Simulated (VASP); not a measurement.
Output of a VASP run:

### OSZICAR
```
       N       E                     dE             d eps       ncg     rms          rms(c)
DAV:   1    -0.209183946110E+04   -0.20918E+04   -0.36837E+04   676   0.228E+03
DAV:   2    -0.303554307347E+04   -0.94370E+03   -0.91102E+03   680   0.658E+02
DAV:   3    -0.321578386319E+04   -0.18024E+03   -0.17692E+03   680   0.232E+02
DAV:   4    -0.322603067274E+04   -0.10247E+02   -0.10159E+02   740   0.623E+01
DAV:   5    -0.800226833906E+02    0.31460E+04   -0.22487E+01   800   0.885E+01    0.216E+01
DAV:   6    -0.670610318188E+02    0.12962E+02   -0.35031E+01  1096   0.951E+01    0.940E+00
DAV:   7    -0.696261344858E+02   -0.25651E+01   -0.17063E+01   760   0.227E+01    0.849E+00
DAV:   8    -0.691752989764E+02    0.45084E+00   -0.93555E-01   808   0.119E+01    0.378E+00
DAV:   9    -0.691183395895E+02    0.56959E-01   -0.68286E-01   784   0.451E+00    0.158E+00
DAV:  10    -0.691191311670E+02   -0.79158E-03   -0.30695E-02  1072   0.269E+00    0.104E+00
DAV:  11    -0.691114353218E+02    0.76958E-02   -0.13453E-02   912   0.146E+00    0.665E-01
DAV:  12    -0.691115228279E+02   -0.87506E-04   -0.75414E-03   816   0.545E-01    0.410E-01
DAV:  13    -0.691113895150E+02    0.13331E-03   -0.68019E-04   720   0.201E-01    0.222E-01
DAV:  14    -0.691113864183E+02    0.30968E-05   -0.22878E-04   856   0.114E-01    0.127E-01
DAV:  15    -0.691114092196E+02   -0.22801E-04   -0.49406E-05   968   0.767E-02    0.767E-02
DAV:  16    -0.691114267540E+02   -0.17534E-04   -0.32004E-05   768   0.458E-02    0.475E-02
DAV:  17    -0.691114388350E+02   -0.12081E-04   -0.12561E-05   728   0.242E-02    0.282E-02
DAV:  18    -0.691114448119E+02   -0.59769E-05   -0.19020E-06   568   0.139E-02    0.172E-02
DAV:  19    -0.691114477343E+02   -0.29224E-05   -0.19521E-06   540   0.921E-03    0.102E-02
DAV:  20    -0.691114492016E+02   -0.14672E-05   -0.65665E-07   424   0.569E-03    0.609E-03
DAV:  21    -0.691114498910E+02   -0.68939E-06   -0.22306E-07   372   0.405E-03
   1 F= -.69111450E+02 E0= -.69111450E+02  d E =-.689568E-52
```

OUTCAR:
```
------------------------ aborting loop because EDIFF is reached ----------------------------------------
  FORCE on cell =-STRESS in cart. coord.  units (eV):
  Direction    XX          YY          ZZ          XY          YZ          ZX
  --------------------------------------------------------------------------------------
  Total      -18.4554737    -18.4554777    -16.4579932      0.0000000      0.0000011     -0.0000000
  in kB     -234.0224069   -234.0224570   -208.6935969      0.0000000      0.0000143     -0.0000000
  external PRESSURE =    -225.5794869 kB  Pullay stress =       0.0000000 kB
  volume of cell :      126.35
      direct lattice vectors                 reciprocal lattice vectors
     2.740458000  1.582204000  4.856701000     0.182451254  0.105338270  0.068633702
    -2.740458000  1.582204000  4.856701000    -0.182451254  0.105338270  0.068633702
     0.000000000 -3.164409000  4.856701000     0.000000000 -0.210676539  0.068633680
  FREE ENERGIE OF THE ION-ELECTRON SYSTEM (eV)
  ---------------------------------------------------
  free  energy   TOTEN  =       -69.1114498910 eV

  energy  without entropy=      -69.1114498910  energy(sigma->0) =      -69.11144989

  exchange ACFDT corr.  =         0.00000000  see jH, gK, PRB 81, 115126
```
(Selected blocks of OUTCAR.)

### POSCAR
```
ZnSnO3
1
    2.7404580000     1.5822040000     4.8567010000
   -2.7404580000     1.5822040000     4.8567010000
    0.0000000000    -3.1644090000     4.8567010000
Zn Sn O
2 2 6
Direct
  0.2840700000   0.2840700000   0.2840700000
  0.7840700000   0.7840700000   0.7840700000
  0.0018400000   0.0018400000   0.0018400000
  0.5018400000   0.5018400000   0.5018400000
  0.8927700000   0.2128100000   0.6071000000
  0.6071000000   0.8927700000   0.2128100000
  0.2128100000   0.6071000000   0.8927700000
  0.1071000000   0.7128100000   0.3927700000
  0.7128100000   0.3927700000   0.1071000000
  0.3927700000   0.1071000000   0.7128100000
```

Task: Reconstruct the remaining input files.

Result: Several could match; the one computed here: the input of the run itself, HSE06 screened hybrid, plane waves, VASP's PBE PAW potentials (set 64).

INCAR:
```
GGA = PE
AEXX = 0.25
NELM = 100
SIGMA = 0.01   ! width (eV)
LMAXMIX = 4
ISYM = 3
PRECFOCK = Fast
ISMEAR = 0   ! Gaussian
LASPH = T   ! aspherical one-centre terms
LWAVE = F
ALGO = Normal   ! blocked Davidson
PREC = Accurate
HFSCREEN = 0.2   ! 1/Angstrom
LCHARG = F
EDIFF = 1E-6
LHFCALC = T
ISIF = 2   ! forces and stress, cell fixed
SYSTEM = ZnSnO3
ENCUT = 400   ! plane-wave cut-off (eV)
LREAL = F
```

File KPOINTS:
```
Automatic mesh
0
Gamma
  3 3 3
```

POTCAR, in this order: Zn Sn_d O (PBE.64 set). Program: vasp_std.

At this cut-off the stress carries a Pulay error, which pulls relaxed volumes low.

The structure comes from a computed database's ZnSnO3 entry; how it stands against other phases isn't given here. The cell was not relaxed at this level. The k-mesh is coarse (spacing up to 0.46 per Å, 2π included), so the numbers may not be converged in it.
